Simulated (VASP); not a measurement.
Computed with AM05 GGA, VASP's PBE PAW potentials (set 64) (plane waves; VASP).

VASP input:

### KPOINTS
```
Automatic mesh
0
Gamma
7 7 7
0 0 0
```

INCAR:
```
LWAVE = F
NELM = 100   # most electronic steps
SYSTEM = PbTe
NSW = 60
PREC = Accurate
ALGO = Normal   # blocked Davidson
EDIFFG = -0.01
GGA = AM   # AM05
SIGMA = 0.05
LREAL = F   # projection in real space or not
ISIF = 3
LMAXMIX = 4   # l cut-off of mixed one-centre charges
ISMEAR = 0
LASPH = T
ENCUT = 520   # plane-wave cut-off (eV)
LCHARG = F
IBRION = 2
EDIFF = 1E-6
```

### POSCAR
```
PbTe
1.0
  0.0000000000   3.2300000000   3.2300000000
  3.2300000000   0.0000000000   3.2300000000
  3.2300000000   3.2300000000   0.0000000000
Te Pb
1 1
Cart
  3.2300000000   3.2300000000   3.2300000000
  0.0000000000   0.0000000000   0.0000000000
```

POTCAR, in this order: Te Pb_d (PBE.64 set). Program: vasp_std.

### Question
What does the run give for the energy per atom (σ→0)?

### Answer

* **energy per atom (σ→0)**: -3.833 eV/atom

### OSZICAR
```
...
DAV:   6    -0.766745617989E+01    0.11465E+00   -0.27330E-01   748   0.413E+00    0.210E+00
DAV:   7    -0.766381529958E+01    0.36409E-02   -0.82855E-02   678   0.159E+00    0.888E-01
DAV:   8    -0.766528576857E+01   -0.14705E-02   -0.95180E-03   608   0.115E+00    0.153E-01
DAV:   9    -0.766528573734E+01    0.31233E-07   -0.11010E-03   804   0.399E-01    0.594E-02
DAV:  10    -0.766533633816E+01   -0.50601E-04   -0.16551E-04   578   0.113E-01    0.203E-02
DAV:  11    -0.766534977258E+01   -0.13434E-04   -0.56019E-05   650   0.634E-02    0.193E-02
DAV:  12    -0.766534897932E+01    0.79326E-06   -0.33397E-06   710   0.117E-02
   1 F= -.76653490E+01 E0= -.76653490E+01  d E =-.766535E+01
```

The compound is PbTe in the rock salt structure. The relaxation met its force criterion at the first ionic step, so the cell stayed as given.
